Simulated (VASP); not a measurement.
# Sr3Re (Fm-3m) in VASP: further runs, part 2 of 2

VASP 6.6.1. Earlier steps stand in the parts before.

**3. Relaxation of cell and atoms, PBE**

This run uses another cell than the first one, of 43.15 Å³/atom.

File INCAR:

```
SYSTEM = Sr3Re
PREC = Accurate
ENCUT = 600
EDIFF = 1E-6
ISMEAR = 0
SIGMA = 0.1
LREAL = .FALSE.
LASPH = .TRUE.
NELM = 80
ALGO = Fast
ISIF = 3
LWAVE = .FALSE.
LCHARG = .FALSE.
GGA = PE
IBRION = 2
NSW = 100
EDIFFG = -0.005
```

File KPOINTS:

```
regular mesh
0
G
  8 8 8
  0 0 0
```

File POSCAR:

```
Sr3Re
1.0
   -4.4191998400      0.0000000000      4.4191998400
    0.0000000000      4.4191998400      4.4191998400
   -4.4191998400      4.4191998400      0.0000000000
Re Sr
1 3
Direct
    0.0000000000      0.0000000000      0.0000000000
    0.5000000000      0.5000000000      0.5000000000
    0.7500000000      0.7500000000      0.7500000000
    0.2500000000      0.2500000000      0.2500000000
```

Potentials or basis: VASP PAW PBE potentials, release 64 (Re, Sr_sv).

Run with:

```sh
$ cat potpaw_PBE.64/Re/POTCAR potpaw_PBE.64/Sr_sv/POTCAR > POTCAR
$ mpirun -np 1 vasp_std > vasp.out
```

OUTCAR:

```text
SYSTEM = Sr3Re
   PREC = Accurate
   ENCUT = 600
   EDIFF = 1E-6
   ISMEAR = 0
   LREAL = .FALSE.
   LASPH = .TRUE.
   NELM = 80
   ISIF = 3
   GGA = PE
   IBRION = 2
   NSW = 100
   EDIFFG = -0.005

 ion  position               nearest neighbor table
   1  0.000  0.000  0.000-   3 3.83   3 3.83   3 3.83   4 3.83   4 3.83   4 3.83   4 3.83   3 3.83

   2  0.500  0.500  0.500-   4 3.83   4 3.83   4 3.83   3 3.83   3 3.83   3 3.83   4 3.83   3 3.83

   3  0.750  0.750  0.750-   2 3.83   2 3.83   2 3.83   1 3.83   1 3.83   1 3.83   2 3.83   1 3.83
                             4 4.42   4 4.42   4 4.42   4 4.42   4 4.42   4 4.42
   4  0.250  0.250  0.250-   1 3.83   1 3.83   1 3.83   2 3.83   2 3.83   2 3.83   2 3.83   1 3.83
                             3 4.42   3 4.42   3 4.42   3 4.42   3 4.42   3 4.42

  LATTYP: Found a face centered cubic cell.
 ALAT       =     8.8383996800

  Lattice vectors:
[... 379 lines left out ...]

 Free energy of the ion-electron system (eV)
  ---------------------------------------------------
  ext. energy  EPLUGINS =         0.00000000
  ---------------------------------------------------
  free energy    TOTEN  =       -13.31546457 eV

  energy without entropy =      -13.28252468  energy(sigma->0) =      -13.29899462

 E-fermi :   2.9610     XC(G=0):  -9.3036

 val. band max:        2.9488987149   @ k =  -0.3750   0.5000   0.1250
 cond. band min:       2.9677839052   @ k =   0.5000   0.2500   0.1250
 fundamental gap:      0.0188851903
 Fermi energy:         2.9609737160

 k-point     1 :       0.0000    0.0000    0.0000
  band No.  band energies     occupation
      1     -33.0992      2.00000
      2     -32.1733      2.00000
      3     -32.1452      2.00000
      4     -15.2222      2.00000
      5     -15.2222      2.00000
      6     -15.2222      2.00000
[... 589 lines left out ...]
     21       3.4940      0.00000
     22       4.4614      0.00000

 [... further k-points ...]
[... 5 lines left out ...]
  --------------------------------------------------------------------------------------
  -------------------------------------------------------------------------------------
  Total       -0.0108245     -0.0108245     -0.0108245      0.0000000     -0.0000000     -0.0000000
  in kB       -0.1360278     -0.1360278     -0.1360278      0.0000000     -0.0000000     -0.0000000
  external PRESSURE =      -0.1360278 kB  Pullay stress =       0.0000000 kB
[... 19 lines left out ...]
  FREE ENERGIE OF THE ION-ELECTRON SYSTEM (eV)
  ---------------------------------------------------
  free  energy   TOTEN  =       -13.3154645700 eV

  energy  without entropy=      -13.2825246789  energy(sigma->0) =      -13.29899462

 reached required accuracy - stopping structural energy minimisation
```

OSZICAR:

```text
N       E                     dE             d eps       ncg     rms          rms(c)
DAV:   1     0.234491825064E+03    0.23449E+03   -0.18386E+04  1920   0.164E+03
DAV:   2     0.547155470154E+01   -0.22902E+03   -0.22683E+03  2256   0.406E+02
DAV:   3    -0.103403008878E+02   -0.15812E+02   -0.15556E+02  2296   0.817E+01
[... 339 lines left out ...]
RMM:   5    -0.133154568031E+02   -0.10823E-04   -0.23014E-04  1903   0.147E-01    0.342E-02
RMM:   6    -0.133154569961E+02   -0.19303E-06   -0.28414E-05  1311   0.843E-02    0.157E-02
RMM:   7    -0.133154608306E+02   -0.38345E-05   -0.25728E-05  1304   0.733E-02    0.116E-02
RMM:   8    -0.133154641553E+02   -0.33247E-05   -0.92304E-06  1212   0.800E-02    0.788E-03
RMM:   9    -0.133154645700E+02   -0.41472E-06   -0.61746E-06  1074   0.677E-02
  16 F= -.13315465E+02 E0= -.13298995E+02  d E =-.146854E-03
```

Run time: 36 min. Hardware: 1 thread of Intel Xeon 6975P-C (Granite Rapids), shared host; peak memory 0.47 GiB.

Results:

| Item | Value |
| --- | --- |
| Free energy | -13.3155 eV |
| Relaxed volume | 31.87 Å³/atom |
| Relaxed cell | a = 5.649 Å, b = 5.649 Å, c = 5.649 Å, α = 60.00°, β = 60.00°, γ = 60.00° |
| Space group after relaxing (to 0.1 Å) | Fm-3m (No. 225) |
| Energy gained by relaxing | 217.6 meV/atom |
| Ionic steps | 16 |
| Pressure after relaxing | 0.0 GPa |
| Band gap on the k mesh | zero (an odd number of electrons rules out a gap without spin polarisation) |

Step by step:
```
step  energy change (eV)  largest force (eV/Å)  pressure (GPa)  volume (Å³)
   1              0.0000                0.0000           -4.85       172.61
   2             -0.7471                0.0000           -2.49       142.01
   3             -0.8658                0.0000           -0.53       129.99
   4             -0.8701                0.0000            0.10       127.17
   5             -0.8701                0.0000           -0.14       127.99
   6             -0.8701                0.0000           -0.13       127.98
   7             -0.8701                0.0000           -0.12       127.94
   8             -0.8701                0.0000           -0.10       127.94
   9             -0.8701                0.0000           -0.11       127.94
  10             -0.8701                0.0000           -0.11       127.93
  11             -0.8701                0.0000           -0.12       127.93
  12             -0.8701                0.0000           -0.13       127.91
  13             -0.8701                0.0000           -0.10       127.88
  14             -0.8702                0.0000           -0.08       127.83
  15             -0.8702                0.0000           -0.05       127.72
  16             -0.8702                0.0000           -0.01       127.49
```

Final structure:
```
Re Sr
1.0
    -3.99472    0.00000    3.99472
     0.00000    3.99472    3.99472
    -3.99472    3.99472    0.00000
Re Sr
1 3
Direct
  0.00000 0.00000 0.00000
  0.50000 0.50000 0.50000
  0.75000 0.75000 0.75000
  0.25000 0.25000 0.25000
```

Levels at points of the mesh, in eV from the Fermi level:
| k point | band 16 | band 17 | band 18 | band 19 | band 20 | band 21 | band 22 |
| --- | --- | --- | --- | --- | --- | --- | --- |
| (0.00, 0.00, 0.00) | -0.23 | -0.23 | -0.23 | 0.71 | 0.71 | 0.71 | 2.40 |
| (0.50, 0.00, 0.00) | -0.41 | -0.41 | -0.14 | -0.14 | 0.31 | 0.31 | 1.32 |
| (0.50, 0.50, 0.00) | -1.18 | -0.25 | -0.11 | -0.11 | 1.63 | 1.63 | 1.88 |

Caveat: the volume moved by over 15 % at a fixed basis, so the end points are rough; spin-orbit coupling is left out, which moves the levels of the heavy elements.
